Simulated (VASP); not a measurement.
Output of a VASP run:

### OSZICAR
```
...
DAV:  10    -0.316042133569E+02   -0.13389E-03   -0.25963E-05   250   0.176E-02    0.362E-03
DAV:  11    -0.316042846077E+02   -0.71251E-04   -0.11079E-05   226   0.104E-02    0.342E-03
DAV:  12    -0.316043117244E+02   -0.27117E-04   -0.34772E-06   199   0.547E-03    0.139E-03
DAV:  13    -0.316043254892E+02   -0.13765E-04   -0.30910E-06   192   0.400E-03    0.524E-04
DAV:  14    -0.316043271883E+02   -0.16992E-05   -0.35285E-07   191   0.183E-03
   3 F= -.31604327E+02 E0= -.31604327E+02  d E =-.108452E+00
       N       E                     dE             d eps       ncg     rms          rms(c)
DAV:   1    -0.316240977174E+02   -0.19772E-01   -0.11287E+00   252   0.548E+00    0.367E-01
DAV:   2    -0.316290022298E+02   -0.49045E-02   -0.60032E-02   277   0.118E+00    0.198E-01
DAV:   3    -0.316288713698E+02    0.13086E-03   -0.84312E-04   326   0.169E-01    0.160E-01
DAV:   4    -0.316288057230E+02    0.65647E-04   -0.36350E-04   282   0.105E-01    0.661E-02
DAV:   5    -0.316288209574E+02   -0.15234E-04   -0.15799E-04   300   0.612E-02    0.119E-02
DAV:   6    -0.316288240506E+02   -0.30932E-05   -0.17052E-05   179   0.214E-02
   4 F= -.31628824E+02 E0= -.31628824E+02  d E =-.244969E-01
       N       E                     dE             d eps       ncg     rms          rms(c)
DAV:   1    -0.316273087338E+02    0.15122E-02   -0.54082E+00   252   0.120E+01    0.842E-01
DAV:   2    -0.316511604519E+02   -0.23852E-01   -0.29179E-01   287   0.259E+00    0.439E-01
DAV:   3    -0.316505224747E+02    0.63798E-03   -0.41662E-03   329   0.379E-01    0.355E-01
DAV:   4    -0.316502329299E+02    0.28954E-03   -0.17416E-03   282   0.230E-01    0.148E-01
DAV:   5    -0.316503298937E+02   -0.96964E-04   -0.74154E-04   310   0.135E-01    0.270E-02
DAV:   6    -0.316503448162E+02   -0.14922E-04   -0.87273E-05   282   0.467E-02    0.234E-02
DAV:   7    -0.316503618617E+02   -0.17046E-04   -0.18551E-05   179   0.212E-02    0.120E-02
DAV:   8    -0.316503837757E+02   -0.21914E-04   -0.10838E-05   205   0.176E-02    0.452E-03
DAV:   9    -0.316503940085E+02   -0.10233E-04   -0.26819E-06   186   0.948E-03    0.380E-03
DAV:  10    -0.316504116491E+02   -0.17641E-04   -0.43752E-06   184   0.948E-03    0.202E-03
DAV:  11    -0.316504159371E+02   -0.42881E-05   -0.11414E-06   186   0.548E-03
   5 F= -.31650416E+02 E0= -.31650416E+02  d E =-.460887E-01
       N       E                     dE             d eps       ncg     rms          rms(c)
DAV:   1    -0.316560086176E+02   -0.55970E-02   -0.28807E-01   252   0.263E+00    0.261E-01
DAV:   2    -0.316570878525E+02   -0.10792E-02   -0.13666E-02   287   0.627E-01    0.640E-02
DAV:   3    -0.316570116378E+02    0.76215E-04   -0.35003E-04   295   0.107E-01    0.412E-02
DAV:   4    -0.316569999770E+02    0.11661E-04   -0.16625E-04   290   0.647E-02    0.137E-02
DAV:   5    -0.316570045066E+02   -0.45296E-05   -0.18444E-05   244   0.237E-02
   6 F= -.31657005E+02 E0= -.31657005E+02  d E =-.658857E-02
       N       E                     dE             d eps       ncg     rms          rms(c)
DAV:   1    -0.316573882676E+02   -0.38829E-03   -0.37789E-02   252   0.955E-01    0.977E-02
DAV:   2    -0.316575377808E+02   -0.14951E-03   -0.18226E-03   287   0.228E-01    0.217E-02
DAV:   3    -0.316575293486E+02    0.84322E-05   -0.45938E-05   292   0.388E-02    0.135E-02
DAV:   4    -0.316575289796E+02    0.36902E-06   -0.17820E-05   204   0.223E-02
   7 F= -.31657529E+02 E0= -.31657529E+02  d E =-.711304E-02
```

**OUTCAR**
```
------------------------ aborting loop because EDIFF is reached ----------------------------------------
  FORCE on cell =-STRESS in cart. coord.  units (eV):
  Direction    XX          YY          ZZ          XY          YZ          ZX
  --------------------------------------------------------------------------------------
  Total       -2.5147117     -2.5147117     -0.0882466      0.0000000      0.0000000      0.0000000
  in kB      -10.4963742    -10.4963742     -0.3683400      0.0000000      0.0000000      0.0000000
  external PRESSURE =      -7.1203628 kB  Pullay stress =       0.0000000 kB
  volume of cell :      383.85
      direct lattice vectors                 reciprocal lattice vectors
     3.852423674  0.000000000  0.000000000     0.259576849  0.000000000  0.000000000
     0.000000000  3.852423674  0.000000000     0.000000000  0.259576849  0.000000000
     0.000000000  0.000000000 25.863744310     0.000000000  0.000000000  0.038664162
 POSITION                                       TOTAL-FORCE (eV/Angst)
 -----------------------------------------------------------------------------------
      0.00000      1.92621      9.02071        -0.000000      0.000000     -0.004369
      1.92621      0.00000     11.44700        -0.000000      0.000000      0.003548
      0.00000      1.92621     14.41675        -0.000000      0.000000     -0.003548
      1.92621      0.00000     16.84304         0.000000     -0.000000      0.004369
      0.00000      1.92621     11.63420        -0.000000      0.000000     -0.013026
      1.92621      0.00000      8.73176        -0.000000     -0.000000      0.013090
      0.00000      1.92621     17.13198        -0.000000      0.000000     -0.013090
      1.92621      0.00000     14.22955        -0.000000      0.000000      0.013026
 -----------------------------------------------------------------------------------
    total drift:                                0.000000      0.000000     -0.000000
  FREE ENERGIE OF THE ION-ELECTRON SYSTEM (eV)
  ---------------------------------------------------
  free  energy   TOTEN  =       -31.6575289796 eV

  energy  without entropy=      -31.6575289796  energy(sigma->0) =      -31.65752898

 reached required accuracy - stopping structural energy minimisation
```
(Selected blocks of OUTCAR.)

### POSCAR
```
MgSe(100) slab
1
    3.8524236737     0.0000000000    -0.0000000000
    0.0000000000     3.8524236737     0.0000000000
   -0.0000000000    -0.0000000000    25.8637443098
Mg Se
4 4
Direct
  0.0000000000   0.5000000000   0.3420140000
  0.5000000000   0.0000000000   0.4473380000
  0.0000000000   0.5000000000   0.5526620000
  0.5000000000   0.0000000000   0.6579860000
  0.0000000000   0.5000000000   0.4473380000
  0.5000000000   0.0000000000   0.3420140000
  0.0000000000   0.5000000000   0.6579860000
  0.5000000000   0.0000000000   0.5526620000
```

### Question
Reconstruct the remaining input files.

### Answer
This is not unique; one that fits is the input of the run itself, PBEsol GGA, plane waves, VASP's PBE PAW potentials (set 64).

**KPOINTS**
```
K-points
0
Gamma
 5 5 1
```

**INCAR**
```
# general
SYSTEM  = MgSe(100) slab
PREC    = Normal
ENCUT   = 400
LREAL   = .FALSE.
LASPH   = .TRUE.

# electronic loop
EDIFF   = 1E-5
NELM    = 100
NELMIN  = 4
ALGO    = Normal
LMAXMIX = 4

# smearing
ISMEAR  = 0
SIGMA   = 0.05

# functional
GGA     = PS

# ions
IBRION  = 2
NSW     = 50
ISIF    = 2
EDIFFG  = -0.03

# output
LWAVE   = .TRUE.
LCHARG  = .FALSE.

# other
LDIPOL  = .TRUE.
IDIPOL  = 3
DIPOL   = 0.5 0.5 0.5
```

POTCAR, in this order: Mg Se (PBE.64 set). Program: vasp_std.

The cell is a thin slab with vacuum, built from MgSe (rock salt): (100) face.
